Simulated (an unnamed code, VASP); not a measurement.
# Cross-check of WS2 (2H-WS2 4 layers, 2H (AA')) between VASP and the unnamed code, part 2 of 2

Wanted: the spread between two codes on one cell, functional and k mesh. The cell is taken from a series of runs on this material, whose earlier steps may have relaxed, scaled, displaced or heated it; both programs get it as it stands.

VASP 6.6.1 and the unnamed code.

So far: The starting structure; VASP: single point, PBE with D3(BJ).

### 3. The unnamed code: single point, PBE with D3(BJ)

Level of this step: the unnamed code beside VASP: Kohn-Sham DFT, plane waves, PBE with D3(BJ) (unnamed code).

The unnamed code runs on its PAW soft_1 files.

The same cell, functional, mesh and smearing now go to the unnamed code, which takes its cutoff from its data sets.

input.yaml

```yaml
crystal:
  lattice:
    - [3.1554693179, 0.0, 0.0]
    - [-1.577734659, 2.7327165902, 0.0]
    - [0.0, 0.0, 39.3827779708]
  atoms:
    - { symbol: S, position: [0.3333333333, 0.6666666667, 0.2285262865] }
    - { symbol: W, position: [0.0, 0.0, 0.2685697424] }
    - { symbol: S, position: [0.3333333333, 0.6666666667, 0.3085645762] }
    - { symbol: S, position: [0.0, 0.0, 0.3829318696] }
    - { symbol: W, position: [0.3333333333, 0.6666666667, 0.4229102457] }
    - { symbol: S, position: [0.0, 0.0, 0.4628874231] }
    - { symbol: S, position: [0.3333333333, 0.6666666667, 0.5371125769] }
    - { symbol: W, position: [0.0, 0.0, 0.5770897543] }
    - { symbol: S, position: [0.3333333333, 0.6666666667, 0.6170681304] }
    - { symbol: S, position: [0.0, 0.0, 0.6914354238] }
    - { symbol: W, position: [0.3333333333, 0.6666666667, 0.7314302576] }
    - { symbol: S, position: [0.0, 0.0, 0.7714737135] }
kpoints:
  mp_grid: { grid: [18, 18, 1] }
  band_path:
    path: [[0, 0, 0], [0.5, 0, 0], [0.33333333, 0.33333333, 0], [0, 0, 0]]
    npoints: 16
hamiltonian:
  xc: pbe
  dispersion: d3bj
  pseudopotentials: { kind: paw, paw: { folder: soft_1 } }
scf:
  occupations: { method: fermi_dirac, width: 0.02585 }
  convergence: { dr2_threshold: 1.0e-10 }
efield:
  axis: 3
  dipole_correction: true
  ramp_position: 0.97
  ramp_width: 0.06
  amplitude: 0
output:
  dos: { projected: true, e_range: [-6, 5] }
  write_potential: true
  write_density: true
  volumetric_format: npy
  elf: true
```

Started as:

```sh
$ dft run input.yaml --threads 4 --pin off --max-ram 8192MiB --backend cpu --events-out ev --progress --plain --runs-dir out
```

Numbers of over 12 decimals in the logs are rounded to 6 here.

Log:

```text
Engine: dft, x86_64-unknown-linux-gnu
Pseudopotentials: kind: paw
Pseudopotential: S, paw, valence charge 6, recommended cutoff 420 eV (normal), soft_1/S.paw
Pseudopotential: W, paw, valence charge 14, recommended cutoff 420 eV (normal), soft_1/W.paw
Functional definition: PBE
  parameter kappa = 0.804
  parameter beta = 0.066725
  exchange = pbe_x(kappa = kappa, mu = beta*pi^2/3)
  correlation = pbe_c(beta = beta)
Crystal: 12 atoms, lattice volume = 339.598 Å³
Basis set: ecut = 420 eV, 6551 PW (Γ)
Bands: 64, of which v1, the nominal top of the filled ones, is band 52 counted from 1 (51 counted from 0)
Symmetry: 6 space group operations
k-points: 37 of 324 (time reversal used)
Non-local potential: S, projectors of the file, l = 0: 2, l = 1: 2, l = 2: 1
Non-local potential: W, projectors of the file, l = 0: 3, l = 1: 2, l = 2: 2, l = 3: 1
PAW form: soft (Blöchl's): semilocal exchange-correlation on the pseudo side does not see the compensation charge
PAW one-centre angular grid: S, 110 points (default); XC on 64 Gauss nodes
PAW one-centre angular grid: W, 590 points (default); XC on 64 Gauss nodes
Initial density: superposition of atomic densities (neutral atoms: chi_scale 0, normalization atom)
Initial wavefunctions: pseudopotential atomic-orbital guess
Functional: x = pbe(κ = 0.804, μ = 0.219515), c = pbe(β = 0.066725)
SCF iter   1: F=—  HF=-48776.313980 eV  |F-HF|=—  |Δ(HF+E_count)|=         —  Δρ=3.73e-2  dr2=5.28e0  ethr=3.10e-3  p=0.000 e·Å  D=9.23e-14 V/Å  ΔV_dip=-0.00 eV  dr2_dipole=9.57e-10  V_vac-E_F(+/−)=5.61/5.61 eV  ⟨swp⟩=8.6  Hψ=12467  notcnv=0
efield: sawtooth ramp at fractional position 0.9700 (set: `efield.ramp_position`, or a place that a band, a saddle search or an elastic batch's reference lends), width 0.0600; the density the first Hamiltonian is built on has a dipole p = 0.000 e·Å; the dipole correction subtracts the counter field D = 9.23e-14 V/Å, which shifts the + side's vacuum level by -0.00 eV against the − side's; the planar-averaged density in the ramp window peaks in size at 4.6e-7 e/Å³
preconditioner: auto → Resta (q_TF=auto, 2.240 Å⁻¹)  ε∞=4.8  [insulator: Δε(μ)=1.021 eV  Ē_g=8.762 eV  σ=0.026 eV  W_gap=1.00  n_scr=28 (ndim 8)  ℏωp=17.1 eV  f_vac=0.374  D(μ)=0.00/eV (n_scr^D=0)  ε∞_Penn≈4.8  vacuum switching on, ρ_ref=5.6e-3 e/Å³]
SCF iter   2: F=—  HF=-48775.011321 eV  |F-HF|=—  |Δ(HF+E_count)|=    1.30e0  Δρ=1.67e-2  dr2=1.42e0  ethr=3.10e-3  p=-0.000 e·Å  D=-2.10e-7 V/Å  ΔV_dip=0.00 eV  dr2_dipole=2.66e-9  V_vac-E_F(+/−)=5.46/5.46 eV  ⟨swp⟩=2.7  Hψ=4096  notcnv=0  defer=186
SCF iter   3: F=—  HF=-48774.753312 eV  |F-HF|=—  |Δ(HF+E_count)|=   2.58e-1  Δρ=8.43e-3  dr2=2.78e-1  ethr=1.36e-3  p=-0.000 e·Å  D=-1.05e-5 V/Å  ΔV_dip=0.00 eV  dr2_dipole=2.39e-8  V_vac-E_F(+/−)=4.93/4.93 eV  ⟨swp⟩=2.6  Hψ=3619  notcnv=0  defer=186
SCF iter   4: F=—  HF=-48774.708169 eV  |F-HF|=—  |Δ(HF+E_count)|=   4.51e-2  Δρ=2.06e-3  dr2=1.90e-2  ethr=2.68e-4  p=0.000 e·Å  D=9.31e-6 V/Å  ΔV_dip=-0.00 eV  dr2_dipole=1.56e-8  V_vac-E_F(+/−)=4.82/4.82 eV  ⟨swp⟩=2.8  Hψ=4495  notcnv=0  defer=187
SCF iter   5: F=—  HF=-48774.710658 eV  |F-HF|=—  |Δ(HF+E_count)|=   2.49e-3  Δρ=4.52e-4  dr2=1.49e-3  ethr=1.83e-5  p=-0.000 e·Å  D=-2.56e-5 V/Å  ΔV_dip=0.00 eV  dr2_dipole=1.03e-7  V_vac-E_F(+/−)=4.64/4.64 eV  ⟨swp⟩=2.5  Hψ=4109  notcnv=0  defer=183
SCF iter   6: F=—  HF=-48774.711382 eV  |F-HF|=—  |Δ(HF+E_count)|=   7.24e-4  Δρ=2.92e-4  dr2=2.51e-3  ethr=1.43e-6  p=0.000 e·Å  D=4.50e-5 V/Å  ΔV_dip=-0.00 eV  dr2_dipole=3.75e-7  V_vac-E_F(+/−)=4.65/4.65 eV  ⟨swp⟩=2.9  Hψ=4317  notcnv=0  defer=184
SCF iter   7: F=—  HF=-48774.711238 eV  |F-HF|=—  |Δ(HF+E_count)|=   1.44e-4  Δρ=7.62e-5  dr2=4.23e-5  ethr=1.43e-6  p=-0.000 e·Å  D=-2.08e-6 V/Å  ΔV_dip=0.00 eV  dr2_dipole=1.04e-9  V_vac-E_F(+/−)=4.60/4.60 eV  ⟨swp⟩=2.2  Hψ=3011  notcnv=0  defer=184
SCF iter   8: F=—  HF=-48774.711243 eV  |F-HF|=—  |Δ(HF+E_count)|=   4.83e-6  Δρ=2.61e-5  dr2=6.15e-6  ethr=4.07e-8  p=0.000 e·Å  D=2.66e-6 V/Å  ΔV_dip=-0.00 eV  dr2_dipole=7.93e-10  V_vac-E_F(+/−)=4.59/4.59 eV  ⟨swp⟩=2.5  Hψ=3565  notcnv=0  defer=183
SCF iter   9: F=—  HF=-48774.711073 eV  |F-HF|=—  |Δ(HF+E_count)|=   1.71e-4  Δρ=2.21e-5  dr2=5.16e-6  ethr=5.91e-9  p=-0.000 e·Å  D=-2.27e-6 V/Å  ΔV_dip=0.00 eV  dr2_dipole=1.30e-9  V_vac-E_F(+/−)=4.59/4.59 eV  ⟨swp⟩=2.4  Hψ=3770  notcnv=0  defer=183
SCF iter  10: F=—  HF=-48774.711072 eV  |F-HF|=—  |Δ(HF+E_count)|=   5.80e-7  Δρ=8.63e-6  dr2=7.84e-7  ethr=4.96e-9  p=-0.000 e·Å  D=-2.05e-7 V/Å  ΔV_dip=0.00 eV  dr2_dipole=5.26e-11  V_vac-E_F(+/−)=4.59/4.59 eV  ⟨swp⟩=2.2  Hψ=2770  notcnv=0  defer=183
SCF iter  11: F=—  HF=-48774.711072 eV  |F-HF|=—  |Δ(HF+E_count)|=   8.70e-8  Δρ=2.23e-6  dr2=9.52e-8  ethr=7.53e-10  p=-0.000 e·Å  D=-7.79e-7 V/Å  ΔV_dip=0.00 eV  dr2_dipole=2.24e-10  V_vac-E_F(+/−)=4.59/4.59 eV  ⟨swp⟩=2.0  Hψ=3215  notcnv=0  defer=183
SCF iter  12: F=—  HF=-48774.711072 eV  |F-HF|=—  |Δ(HF+E_count)|=   9.40e-9  Δρ=8.40e-7  dr2=9.38e-9  ethr=9.15e-11  p=0.000 e·Å  D=6.09e-7 V/Å  ΔV_dip=-0.00 eV  dr2_dipole=2.02e-11  V_vac-E_F(+/−)=4.59/4.59 eV  ⟨swp⟩=2.2  Hψ=3319  notcnv=0  defer=183
SCF iter  13: F=—  HF=-48774.711072 eV  |F-HF|=—  |Δ(HF+E_count)|=  5.24e-10  Δρ=2.72e-7  dr2=3.72e-10  ethr=9.02e-12  p=0.000 e·Å  D=2.86e-7 V/Å  ΔV_dip=-0.00 eV  dr2_dipole=3.25e-12  V_vac-E_F(+/−)=4.59/4.59 eV  ⟨swp⟩=2.2  Hψ=3328  notcnv=0  defer=183
SCF iter  14: F=—  HF=-48774.711072 eV  |F-HF|=—  |Δ(HF+E_count)|=  3.78e-10  Δρ=8.72e-8  dr2=1.10e-10  ethr=1.00e-12  p=-0.000 e·Å  D=-1.90e-7 V/Å  ΔV_dip=0.00 eV  dr2_dipole=5.37e-12  V_vac-E_F(+/−)=4.59/4.59 eV  ⟨swp⟩=13.2  Hψ=8869  notcnv=0
SCF iter  15: F=-48774.711072 eV  HF=-48774.711072 eV  |F-HF|=5.82e-11  |Δ(HF+E_count)|=  1.46e-11  Δρ=5.17e-8  dr2=4.49e-11  ethr=1.00e-12  p=0.000 e·Å  D=1.73e-7 V/Å  ΔV_dip=-0.00 eV  dr2_dipole=6.07e-12  V_vac-E_F(+/−)=4.59/4.59 eV  ⟨swp⟩=3.0  Hψ=4492  notcnv=0
SCF 1 converged in 15 iterations: F = -48774.711072 eV  dr2 = 4.49e-11
  greatest PAW one-centre occupation: 0.999 electrons in one spin orbital (limit 2), on the W atom at site 1 (counted from 0), in its partial waves of l = 0
NSCF: frozen V_eff on 49 k-points
efield: sawtooth ramp at fractional position 0.9700 (kept from the solve that this one continues, or follows in the run), width 0.0600; the density the first Hamiltonian is built on has a dipole p = 0.000 e·Å; the dipole correction subtracts the counter field D = 1.73e-7 V/Å, which shifts the + side's vacuum level by -0.00 eV against the − side's; the planar-averaged density in the ramp window peaks in size at 4.3e-7 e/Å³
WARN: The output density's exchange-correlation potential varies sharply where the density is thin. Do not read a vacuum level from v_tot or v_xc, or from such a field of the output density. On a cell that repeats whose density bears no net charge and no dipole along the vacuum's axis use v_es (v_loc + v_h of the components); under efield.dipole_correction with no amplitude use v_es + v_field, which holds any externa [...]
SCF converged after 15 iterations
Free energy (F): -48774.711072 eV
Harris-Foulkes:  -48774.711072 eV  (|F-HF|=5.82e-11)
Internal energy: -48774.711072 eV  (E = F + TS)
E sigma→0 (E₀):  -48774.711072 eV
Fermi energy:    5.903283 eV
Dipole field:    D = -0.000002 V/Å  (p = -0.000004 e·Å, saw-weighted, corrected)
Work function:   Φ+ = 4.5864 eV   Φ− = 4.5863 eV
Levels:          The Fermi level and band energies are counted from a zero that moves with the ramp; work functions are not
--- Per-component energies (eV) ---
  E_band       = -1399.814045
  E_kinetic    = 2539.709769
  E_local      = -121966.648221  (includes V_loc(G=0)·N_el)
  E_nonlocal   = 175.494462
  E_hartree    = 60084.100950
  E_xc         = -1784.983872
  E_vxc        = -1591.392527  (∫ρ·V_xc dr)
  E_paw        = -39178.911620  (= ΣΔE_a)
  E_vpaw       = -725.180047  (= ΣTr[D̂ρ^β])
  E_aug_tail   = 0.000617  (compensation charges beyond the density's cutoff)
  E_efield     = 0.000000  (sawtooth field / dipole correction)
  E_vefield    = 0.000000  (∫n·V_field dr)
  E_ewald      = 51361.351819
  E_disp       = -4.824976  (pairwise vdW)
  E_smearing   = -0.000000  (= −TS)
  E_closure    = 0.000000  (closes the sum)
  Σ components = -48774.711072   (vs F -48774.711072, Δ=0.00e0)
--- Band table (eV; the first three rows and the last of 37) ---
  k-point 0: bands = [... 48 lower, 4.3398, 4.8304, 5.1956, 5.4062, 7.7125, 7.7125, 7.7127, 7.7127, ... 8 higher]
  k-point 1: bands = [... 48 lower, 4.3426, 4.8017, 5.1264, 5.3062, 7.6732, 7.6816, 7.6937, 7.6980, ... 8 higher]
  k-point 2: bands = [... 48 lower, 4.3269, 4.6802, 4.9037, 5.0121, 7.4004, 7.4420, 7.5162, 7.5726, ... 8 higher]
  k-point 36: bands = [... 48 lower, 4.6835, 4.7455, 4.8210, 4.8792, 6.7261, 6.7261, 6.7393, 6.7393, ... 8 higher]
```

Run time: 40 s. Hardware: 4 threads of Intel Xeon Platinum 8488C (Sapphire Rapids), shared host; peak memory 1.4 GiB.

### 4. Side by side

Known differences besides the potentials themselves: the data sets hold 104 valence electrons in the unnamed code (on its PAW soft_1 files) and 72 in VASP; the cutoff is 420 eV in the unnamed code and 520 eV in VASP. Total energies have different zeros and are not compared.

Both answers:

```
              quantity  unnamed  VASP  difference
gap on the k mesh (eV)   1.042  1.064      -0.022
```

A gap on the mesh is an upper bound, since the band edges may lie between its points; neither run holds spin-orbit coupling, which can move the band edges of a compound of W. Where the cell holds vacuum, a pressure given here is an average over it and none of the material.

### 5. Results

```yaml
difference_in_gap_on_the_k_mesh_single_point_pbe_with_d3_bj: -0.022 eV
```

In words: The difference in gap on the k mesh is -0.022 eV (single point, PBE with D3(BJ)), within the 0.08 eV picked in this series as the mark of a large difference. The data sets hold unlike numbers of valence electrons (104 in the unnamed code and 72 in VASP), so part of the differences may come from the potentials. How closely two codes agree says nothing of how well the functional describes the real material.

[Lines on the potential files, build, host, timing and source positions are cut from VASP's logs without a mark.]

[Logs are printed without paths, hosts, clocks, repeated set-up lines and the standing remarks that a program may print on its own settings, such as how far it seeks lower states.]

[Hosts, paths, dates, database ids (printed as entryN), source tags and the programs' standing remarks are cut or masked in the printed files.]

[VASP runs that did not converge can be left out without a line of their own.]
